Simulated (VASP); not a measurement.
Input:

```xyz
10
Lattice="3.0039 0.0000 0.0000 0.0000 4.2481 0.0000 0.0000 0.0000 25.6898" Properties=species:S:1:pos:R:3 pbc="T T T"
Al     1.5019     0.0000     8.6380
Al     1.5019     2.1241    10.7251
Al     1.5019     0.0000    12.8449
Al     1.5019     2.1241    14.9647
Al     1.5019     4.2481    17.0519
Ru     0.0000     2.1241     8.6253
Ru     3.0039     0.0000    10.7485
Ru     0.0000     2.1241    12.8449
Ru     0.0000     4.2481    14.9413
Ru     0.0000     2.1241    17.0646
```

All values below come from PBE GGA, VASP's PBE PAW potentials (set 64) (plane waves; VASP 6.6.1). Settings: PREC = Normal, 400 eV cut-off, 9×7×1 Γ-centred mesh, first-order Methfessel-Paxton smearing of 0.10 eV, potentials Al Ru_pv.

Question: What does the run give for the energy per atom (σ→0), band gap (on the k-mesh) with the smallest direct gap where there is one?

Answer: 
The band gap (on the k-mesh) is none (metal, semimetal or under 0.01 eV) and the energy per atom (σ→0) is -6.772 eV/atom.

Only differences to runs with the same potentials and settings are physical.

The cell is a thin slab with vacuum, built from RuAl (CsCl type): (110) face.
